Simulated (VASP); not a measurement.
# HoO (P-6m2) in VASP: notebook

One crystal, HoO, is run at these levels: r2SCAN+U; tasks: single point.

Program: VASP 6.6.1. These are calculated values, not measurements. Logs are shortened: lines on timing, memory, paths and dates and some standing lists are left out, and cuts for length are marked.

## (1) Starting point

The structure is hexagonal, space group P-6m2 (No. 187). Conventional cell: a = 3.064 Å, b = 3.064 Å, c = 2.990 Å, α = 90.00°, β = 90.00°, γ = 120.00°. Ho (site symmetry -6m2) has 6 O at 2.32 Å as nearest neighbours. Around O (site symmetry -6m2) lie 6 Ho at 2.32 Å.

The cell comes from a database or a generator and needn't be the stable form of this composition.

## (2) Single point, r2SCAN+U, collinear spin, random start

INCAR

```
SYSTEM = HoO
PREC = Accurate ; ENCUT = 520
EDIFF = 1E-6 ; ISMEAR = 0
SIGMA = 0.05 ; LREAL = .FALSE.
LASPH = .TRUE. ; NELM = 100
ALGO = Normal ; ISIF = 2
LWAVE = .FALSE. ; LCHARG = .TRUE.
ISPIN = 2 ; MAGMOM = -2.53 0
LORBIT = 11 ; LMAXMIX = 6
LDAU = .TRUE. ; LDAUTYPE = 2
LDAUL = 3 -1 ; LDAUU = 2 0
LDAUJ = 0 0 ; LDAUPRINT = 1
METAGGA = R2SCAN ; LMIXTAU = .TRUE.
LELF = .TRUE. ; LVHAR = .TRUE.
```

KPOINTS

```
regular mesh
0
G
  7 7 6
  0 0 0
```

POSCAR

```
HoO
1.0
    3.0640300800      0.0000000000      0.0000000000
   -1.5320150400      2.6535278900      0.0000000000
    0.0000000000      0.0000000000      2.9903415500
Ho O
1 1
Direct
    0.0000000000      0.0000000000      0.0000000000
    0.6666666667      0.3333333333      0.5000000000
```

Potentials or basis: VASP PAW PBE potentials, release 64 (Ho, O).

Started as:

```console
$ cat potpaw_PBE.64/Ho/POTCAR potpaw_PBE.64/O/POTCAR > POTCAR
$ mpirun -np 1 vasp_std > vasp.out
```

OUTCAR:

```text
SYSTEM = HoO
   PREC = Accurate
   ENCUT = 520
   EDIFF = 1E-6
   ISMEAR = 0
   LREAL = .FALSE.
   LASPH = .TRUE.
   NELM = 100
   ISIF = 2
   ISPIN = 2
   LORBIT = 11
   METAGGA = R2SCAN

 ion  position               nearest neighbor table
   1  0.000  0.000  0.000-   2 2.32   2 2.32   2 2.32   2 2.32   2 2.32   2 2.32
   2  0.667  0.333  0.500-   1 2.32   1 2.32   1 2.32   1 2.32   1 2.32   1 2.32

  LATTYP: Found a hexagonal cell.
 ALAT       =     3.0640300800
 C/A-ratio  =     0.9759504548

  Lattice vectors:

 A1 = (   3.0640300800,   0.0000000000,   0.0000000000)
 A2 = (  -1.5320150400,   2.6535278900,   0.0000000000)
 A3 = (   0.0000000000,   0.0000000000,   2.9903415500)

Analysis of symmetry for initial positions (statically):
=====================================================================
 Subroutine PRICEL returns:
 Original cell was already a primitive cell.

 Routine SETGRP: Setting up the symmetry group for a
 hexagonal supercell.

 Subroutine GETGRP returns: Found 12 space group operations
 (whereof 12 operations were pure point group operations)
 out of a pool of 24 trial point group operations.

The static configuration has the point symmetry D_3h.

Analysis of symmetry for dynamics (positions and initial velocities):
=====================================================================
 Subroutine PRICEL returns:
 Original cell was already a primitive cell.

 Routine SETGRP: Setting up the symmetry group for a
 hexagonal supercell.

 Subroutine GETGRP returns: Found 12 space group operations
 (whereof 12 operations were pure point group operations)
 out of a pool of 24 trial point group operations.

The dynamic configuration has the point symmetry D_3h.

Analysis of structural, dynamic, and magnetic symmetry:
=====================================================================
 Subroutine PRICEL returns:
 Original cell was already a primitive cell.

 Routine SETGRP: Setting up the symmetry group for a
 hexagonal supercell.

 Subroutine GETGRP returns: Found 12 space group operations
 (whereof 12 operations were pure point group operations)
 out of a pool of 24 trial point group operations.

The overall configuration has the point symmetry D_3h.

 Subroutine INISYM returns: Found 12 space group operations
 (whereof 12 operations are pure point group operations),
 and found     1 'primitive' translations

----------------------------------------------------------------------------------------

                                     Primitive cell

  volume of cell :      24.3129

  direct lattice vectors                    reciprocal lattice vectors
     3.064030080  0.000000000  0.000000000     0.326367553  0.188428394  0.000000000
    -1.532015040  2.653527890  0.000000000     0.000000000  0.376856789  0.000000000
     0.000000000  0.000000000  2.990341550     0.000000000  0.000000000  0.334409961

  length of vectors
[... 131 lines left out ...]
  ---------------------------------------------------
  free energy    TOTEN  =       -52.69241152 eV

  energy without entropy =      -52.67974801  energy(sigma->0) =      -52.68607977

atom =   1  type =  1  l = 3

 onsite density matrix

spin component  1

  0.1074 -0.0000  0.0000 -0.0000  0.0000 -0.0000 -0.0000
 -0.0000  0.0161 -0.0000 -0.0000 -0.0000  0.0000  0.0000
  0.0000 -0.0000  0.9890 -0.0000 -0.0000 -0.0000 -0.0000
 -0.0000 -0.0000 -0.0000  0.0092 -0.0000  0.0000 -0.0000
  0.0000 -0.0000 -0.0000 -0.0000  0.9890  0.0000  0.0000
 -0.0000  0.0000 -0.0000  0.0000  0.0000  0.0161  0.0000
 -0.0000  0.0000 -0.0000 -0.0000  0.0000  0.0000  0.9869

spin component  2

  0.9934 -0.0000  0.0000 -0.0000  0.0000 -0.0000 -0.0000
 -0.0000  0.9989 -0.0000 -0.0000 -0.0000 -0.0000  0.0000
  0.0000 -0.0000  0.9937 -0.0000  0.0000 -0.0000 -0.0000
 -0.0000 -0.0000 -0.0000  0.9945 -0.0000  0.0000 -0.0000
  0.0000 -0.0000  0.0000 -0.0000  0.9937  0.0000  0.0000
 -0.0000 -0.0000 -0.0000  0.0000  0.0000  0.9989  0.0000
 -0.0000  0.0000 -0.0000 -0.0000  0.0000  0.0000  0.9916

 occupancies and eigenvectors

  o =  0.0092  v = -0.0000  0.0000  0.0000  1.0000  0.0000 -0.0000  0.0000  0.0000  0.0000  0.0000  0.0000  0.0000  0.0000  0.0000      0.0000  0.0000  0.0000  0.0000  0.0000  0.0000  0.0000  0.0000  0.0000  0.0000  0.0000  0.0000  0.0000  0.0000
  o =  0.0161  v = -0.0000 -0.0057  0.0000 -0.0000  0.0000 -1.0000  0.0000  0.0000  0.0000  0.0000  0.0000  0.0000  0.0000  0.0000      0.0000  0.0000  0.0000  0.0000  0.0000  0.0000  0.0000  0.0000  0.0000  0.0000  0.0000  0.0000  0.0000  0.0000
  o =  0.0161  v = -0.0000 -1.0000 -0.0000  0.0000 -0.0000  0.0057  0.0000  0.0000  0.0000  0.0000  0.0000  0.0000  0.0000  0.0000      0.0000  0.0000  0.0000  0.0000  0.0000  0.0000  0.0000  0.0000  0.0000  0.0000  0.0000  0.0000  0.0000  0.0000
  o =  0.1074  v =  1.0000 -0.0000 -0.0000  0.0000 -0.0000 -0.0000  0.0000  0.0000  0.0000  0.0000  0.0000  0.0000  0.0000  0.0000      0.0000  0.0000  0.0000  0.0000  0.0000  0.0000  0.0000  0.0000  0.0000  0.0000  0.0000  0.0000  0.0000  0.0000
  o =  0.9869  v = -0.0000  0.0000  0.0000 -0.0000 -0.0000  0.0000  1.0000  0.0000  0.0000  0.0000  0.0000  0.0000  0.0000  0.0000      0.0000  0.0000  0.0000  0.0000  0.0000  0.0000  0.0000  0.0000  0.0000  0.0000  0.0000  0.0000  0.0000  0.0000
  o =  0.9890  v = -0.0000 -0.0000 -0.0000  0.0000 -1.0000  0.0000 -0.0000  0.0000  0.0000  0.0000  0.0000  0.0000  0.0000  0.0000      0.0000  0.0000  0.0000  0.0000  0.0000  0.0000  0.0000  0.0000  0.0000  0.0000  0.0000  0.0000  0.0000  0.0000
  o =  0.9890  v =  0.0000 -0.0000  1.0000 -0.0000 -0.0000 -0.0000 -0.0000  0.0000  0.0000  0.0000  0.0000  0.0000  0.0000  0.0000      0.0000  0.0000  0.0000  0.0000  0.0000  0.0000  0.0000  0.0000  0.0000  0.0000  0.0000  0.0000  0.0000  0.0000
  o =  0.9916  v =  0.0000  0.0000  0.0000  0.0000  0.0000  0.0000  0.0000  0.0000 -0.0000  0.0000  0.0000 -0.0000 -0.0000  1.0000      0.0000  0.0000  0.0000  0.0000  0.0000  0.0000  0.0000  0.0000  0.0000  0.0000  0.0000  0.0000  0.0000  0.0000
  o =  0.9934  v =  0.0000  0.0000  0.0000  0.0000  0.0000  0.0000  0.0000  1.0000  0.0000 -0.0000 -0.0000 -0.0000  0.0000 -0.0000      0.0000  0.0000  0.0000  0.0000  0.0000  0.0000  0.0000  0.0000  0.0000  0.0000  0.0000  0.0000  0.0000  0.0000
  o =  0.9937  v =  0.0000  0.0000  0.0000  0.0000  0.0000  0.0000  0.0000 -0.0000  0.0000  0.0000  0.0000 -1.0000 -0.0000 -0.0000      0.0000  0.0000  0.0000  0.0000  0.0000  0.0000  0.0000  0.0000  0.0000  0.0000  0.0000  0.0000  0.0000  0.0000
  o =  0.9937  v =  0.0000  0.0000  0.0000  0.0000  0.0000  0.0000  0.0000  0.0000 -0.0000  1.0000  0.0000  0.0000  0.0000 -0.0000      0.0000  0.0000  0.0000  0.0000  0.0000  0.0000  0.0000  0.0000  0.0000  0.0000  0.0000  0.0000  0.0000  0.0000
  o =  0.9945  v =  0.0000  0.0000  0.0000  0.0000  0.0000  0.0000  0.0000  0.0000 -0.0000  0.0000 -1.0000 -0.0000  0.0000  0.0000      0.0000  0.0000  0.0000  0.0000  0.0000  0.0000  0.0000  0.0000  0.0000  0.0000  0.0000  0.0000  0.0000  0.0000
  o =  0.9989  v =  0.0000  0.0000  0.0000  0.0000  0.0000  0.0000  0.0000 -0.0000 -0.1647 -0.0000  0.0000 -0.0000  0.9863  0.0000      0.0000  0.0000  0.0000  0.0000  0.0000  0.0000  0.0000  0.0000  0.0000  0.0000  0.0000  0.0000  0.0000  0.0000
  o =  0.9989  v =  0.0000  0.0000  0.0000  0.0000  0.0000  0.0000  0.0000 -0.0000  0.9863  0.0000  0.0000  0.0000  0.1647  0.0000      0.0000  0.0000  0.0000  0.0000  0.0000  0.0000  0.0000  0.0000  0.0000  0.0000  0.0000  0.0000  0.0000  0.0000

 number of electron      27.0000014 magnetization      -3.7133379

 Free energy of the ion-electron system (eV)
  ---------------------------------------------------
  ext. energy  EPLUGINS =         0.00000000
  ---------------------------------------------------
  free energy    TOTEN  =       -48.21943194 eV

  energy without entropy =      -48.21890517  energy(sigma->0) =      -48.21916856

 E-fermi :   6.9181     XC(G=0): -13.6832

 val. band max:        6.8487334636   @ k =   0.1429   0.1429   0.1667
 cond. band min:       6.9511945991   @ k =   0.4286   0.0000   0.3333
 fundamental gap:      0.1024611355
 Fermi energy:         6.9181136968

 spin component 1

 k-point     1 :       0.0000    0.0000    0.0000
  band No.  band energies     occupation
      1     -42.5004      1.00000
      2     -16.6559      1.00000
      3     -16.5259      1.00000
      4     -16.5259      1.00000
      5     -15.3629      1.00000
      6       0.7805      1.00000
[... 1001 lines left out ...]
     17      11.6932      0.00000
     18      12.8221      0.00000

 [... further k-points ...]

------------------------ aborting loop because EDIFF is reached ----------------------------------------

  FORCE on cell =-STRESS in cart. coord.  units (eV):
  Direction    XX          YY          ZZ          XY          YZ          ZX
  --------------------------------------------------------------------------------------
  -------------------------------------------------------------------------------------
  Total        4.4801905      4.4801905      3.8833046      0.0000000      0.0000000      0.0000000
  in kB      295.2361842    295.2361848    255.9025199      0.0000000      0.0000000      0.0000000
  external PRESSURE =     282.1249629 kB  Pullay stress =       0.0000000 kB

 VOLUME and BASIS-vectors are now :
 -----------------------------------------------------------------------------
  energy-cutoff  :      520.00
  volume of cell :       24.31
      direct lattice vectors                 reciprocal lattice vectors
     3.064030080  0.000000000  0.000000000     0.326367553  0.188428394  0.000000000
    -1.532015040  2.653527890  0.000000000     0.000000000  0.376856789  0.000000000
     0.000000000  0.000000000  2.990341550     0.000000000  0.000000000  0.334409961

 POSITION                                       TOTAL-FORCE (eV/Angst)
 -----------------------------------------------------------------------------------
      0.00000      0.00000      0.00000         0.000000     -0.000000      0.000000
      1.53202      0.88451      1.49517        -0.000000      0.000000      0.000000
 -----------------------------------------------------------------------------------
    total drift:                               -0.000000      0.000000     -0.000000

  FREE ENERGIE OF THE ION-ELECTRON SYSTEM (eV)
  ---------------------------------------------------
  free  energy   TOTEN  =       -48.2194319426 eV

  energy  without entropy=      -48.2189051678  energy(sigma->0) =      -48.21916856

 total charge

# of ion       s       p       d       f       tot
--------------------------------------------------
    1        2.074   5.771   0.787  10.068  18.699
    2        1.565   3.542   0.000   0.000   5.107
--------------------------------------------------
tot          3.639   9.313   0.787  10.068  23.806

 magnetization (x)

# of ion       s       p       d       f       tot
--------------------------------------------------
    1        0.008   0.049   0.029  -3.850  -3.762
    2        0.004   0.028   0.000   0.000   0.032
--------------------------------------------------
tot          0.012   0.078   0.029  -3.850  -3.730
```

Wall time 2.4 min (1 thread of Intel Xeon 6975P-C (Granite Rapids), shared host); peak memory 0.19 GiB.

Results:

- Free energy: -48.2194 eV
- Pressure: 28.2 GPa
- Band gap on the k mesh: none (metal or under the smearing width)
- Net moment: -3.71 μB per cell
- Site moments: Ho -3.76; O +0.03 μB
- Valence electrons inside the program's atomic spheres: Ho 18.70; O 5.11

Eigenvalues of the final occupation matrices:
```csv
site,spin,trace,eigenvalues
site 1 f,1,3.11,0.01 0.02 0.02 0.11 0.99 0.99 0.99
site 1 f,2,6.96,0.99 0.99 0.99 0.99 0.99 1.00 1.00
```

Caveat: the magnetic or orbital state may not be the lowest; the pressure on the cell as given is tens of GPa; the PAW data sets were made with another functional, which shifts forces and pressure a little; spin-orbit coupling is left out, which moves the levels of the heavy elements.

## (3) Single point, r2SCAN+U, collinear spin, ferromagnetic start

INCAR

```
SYSTEM = HoO
  PREC = Accurate
  ENCUT = 520
  EDIFF = 1E-7
  ISMEAR = 0
  SIGMA = 0.05
  LREAL = .False.
  LASPH = .True.
  NELM = 100
  ALGO = Normal
  ISIF = 2
  LWAVE = .False.
  LCHARG = .False.
  ISPIN = 2
  MAGMOM = 4 0
  LORBIT = 11
  NUPDOWN = 2
  LMAXMIX = 6
  LDAU = .True.
  LDAUTYPE = 2
  LDAUL = 3 -1
  LDAUU = 2 0
  LDAUJ = 0 0
  LDAUPRINT = 1
  METAGGA = R2SCAN
  LMIXTAU = .True.
```

KPOINTS

```
Automatic mesh
0
Gamma
  7 7 6
  0 0 0
```

POSCAR is that of step 2.

Potentials or basis: VASP PAW PBE potentials, release 64 (Ho, O).

Started as:

```console
$ cat potpaw_PBE.64/Ho/POTCAR potpaw_PBE.64/O/POTCAR > POTCAR
$ mpirun -np 1 vasp_std > vasp.out
```

Wall time 1.8 min (1 thread of Intel Xeon 6975P-C (Granite Rapids), shared host); peak memory 0.18 GiB.

Results (log left out):

```
Free energy                                           : -45.7029 eV
Pressure                                              : 31.6 GPa
Net moment                                            : 2.00 μB per cell
Site moments                                          : Ho +2.21; O -0.02 μB
Valence electrons inside the program's atomic spheres : Ho 18.82; O 5.11
```

Stress tensor (GPa, compression positive):
```
35.63  0.00  0.00
 0.00 35.63  0.00
 0.00  0.00 23.60
```

Eigenvalues of the final occupation matrices:
```
    site  spin  trace                         eigenvalues
site 1 f     1   6.42  0.47 0.99 0.99 0.99 0.99 1.00 1.00
site 1 f     2   3.95  0.01 0.01 0.05 0.96 0.97 0.97 0.98
```

Caveat: the magnetic or orbital state may not be the lowest; the moment is held away from its start; the pressure on the cell as given is tens of GPa; the PAW data sets were made with another functional, which shifts forces and pressure a little; spin-orbit coupling is left out, which moves the levels of the heavy elements; the total moment is fixed, so each spin has its own Fermi level. The state reached can hang on the start; a lower one may exist.
